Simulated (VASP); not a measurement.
OSZICAR of a VASP run on BeBr2 (space group Ibam):

File OSZICAR:
```
       N       E                     dE             d eps       ncg     rms          rms(c)
DAV:   1     0.135230700029E+03    0.13523E+03   -0.11365E+04  1840   0.109E+03
DAV:   2    -0.587788241764E+02   -0.19401E+03   -0.18862E+03  2712   0.212E+02
DAV:   3    -0.746318101707E+02   -0.15853E+02   -0.15808E+02  2208   0.727E+01
DAV:   4    -0.748663797079E+02   -0.23457E+00   -0.23398E+00  2220   0.104E+01
DAV:   5    -0.748716223270E+02   -0.52426E-02   -0.52401E-02  2140   0.149E+00    0.781E+00
DAV:   6    -0.711296396788E+02    0.37420E+01   -0.10149E+00  2120   0.752E+00    0.524E+00
DAV:   7    -0.656979795342E+02    0.54317E+01   -0.21039E+00  2068   0.831E+00    0.163E+00
DAV:   8    -0.679436225871E+02   -0.22456E+01   -0.73731E-01  2012   0.597E+00    0.589E-01
DAV:   9    -0.685487433005E+02   -0.60512E+00   -0.54289E-01  1968   0.528E+00    0.415E-01
DAV:  10    -0.686541763979E+02   -0.10543E+00   -0.57138E-02  1980   0.254E+00    0.319E-01
DAV:  11    -0.686256608662E+02    0.28516E-01   -0.10104E-02  2116   0.107E+00    0.203E-01
DAV:  12    -0.686536596113E+02   -0.27999E-01   -0.75108E-03  2060   0.729E-01    0.412E-02
DAV:  13    -0.686756882190E+02   -0.22029E-01   -0.15284E-02  1908   0.127E+00    0.372E-02
DAV:  14    -0.686757640807E+02   -0.75862E-04   -0.18166E-04  2192   0.111E-01    0.261E-02
DAV:  15    -0.686755461082E+02    0.21797E-03   -0.18417E-04  2112   0.135E-01    0.283E-02
DAV:  16    -0.686762641577E+02   -0.71805E-03   -0.24986E-04  1984   0.173E-01    0.140E-02
DAV:  17    -0.686763645038E+02   -0.10035E-03   -0.59840E-05  2112   0.774E-02    0.501E-03
DAV:  18    -0.686763606847E+02    0.38191E-05   -0.55731E-06  2172   0.235E-02    0.169E-03
DAV:  19    -0.686763644570E+02   -0.37723E-05   -0.22530E-06  2116   0.158E-02    0.102E-03
DAV:  20    -0.686763649383E+02   -0.48130E-06   -0.62826E-07  2156   0.873E-03    0.779E-04
DAV:  21    -0.686763649893E+02   -0.51012E-07   -0.28903E-08  1396   0.177E-03
   1 F= -.68676365E+02 E0= -.68676365E+02  d E =0.000000E+00
       N       E                     dE             ncg
       N       E                     dE             ncg
```

### Question
Which electronic solver shows in the log?

### Answer
It is blocked Davidson (ALGO = Normal, or the opening steps of other solvers). The INCAR had ALGO = Normal.

### Question
Can the final energy be trusted as converged?

### Answer
The run converged. It stopped with EDIFF = 1E-7, NELM = 100 (r2SCAN meta-GGA, plane waves, VASP's PBE PAW potentials (set 64)).

The structure comes from a computed database's BeBr2 entry (Ibam); how it stands against other phases isn't given here. It was relaxed first.
